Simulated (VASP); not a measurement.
A convergence study with VASP on InAs (zinc blende): one setting is varied, all else stays as given below, so the limit is that of these other settings.

```
CELL_PARAMETERS angstrom
      0.00000     3.03000     3.03000
      3.03000     0.00000     3.03000
      3.03000     3.03000     0.00000
ATOMIC_POSITIONS crystal
  In 0.00000 0.00000 0.00000
  As 0.25000 0.25000 0.25000
```

These are PBE GGA, VASP's PBE PAW potentials (set 64) (plane waves; VASP) values and carry that method's errors. The tightest run used: 550 eV cut-off, 17×17×17 Γ-centred mesh, tetrahedra with Blöchl corrections, potentials In_d As.

Problem. The settings run are 3×3×3 mesh; 4×4×4 mesh; 5×5×5 mesh; 6×6×6 mesh; 7×7×7 mesh; 8×8×8 mesh; 9×9×9 mesh; 10×10×10 mesh; 11×11×11 mesh; 12×12×12 mesh; 13×13×13 mesh; 14×14×14 mesh; 15×15×15 mesh; 16×16×16 mesh; 17×17×17 mesh. From which on does the energy per atom stay within 0.001 eV/atom of the tightest run?

Solution. From 10×10×10 mesh on: it is off by 0.0006 there and by no more than 0.001 in any finer run, while 9×9×9 mesh is off by 0.0010.
```csv
setting,E (eV/atom),pressure (GPa),irreducible k-points,difference judged (eV/atom)
3×3×3 mesh,-3.6116,5.38,4,0.2292
4×4×4 mesh,-3.7718,4.13,8,0.0690
5×5×5 mesh,-3.8164,3.76,10,0.0244
6×6×6 mesh,-3.8311,3.64,16,0.0097
7×7×7 mesh,-3.8365,3.59,20,0.0043
8×8×8 mesh,-3.8388,3.57,29,0.0020
9×9×9 mesh,-3.8398,3.56,35,0.0010
10×10×10 mesh,-3.8403,3.56,47,0.0006
11×11×11 mesh,-3.8405,3.56,56,0.0003
12×12×12 mesh,-3.8406,3.55,72,0.0002
13×13×13 mesh,-3.8407,3.55,84,0.0001
14×14×14 mesh,-3.8408,3.55,104,0.0001
15×15×15 mesh,-3.8408,3.55,120,0.0000
16×16×16 mesh,-3.8408,3.55,145,0.0000
17×17×17 mesh,-3.8408,3.55,165,0.0000
```

Left out are rungs that failed or repeat a setting and relaxations that didn't move; long series are thinned to 24 rows.

The compound is InAs in the zinc blende structure. The cell was not relaxed at this level.
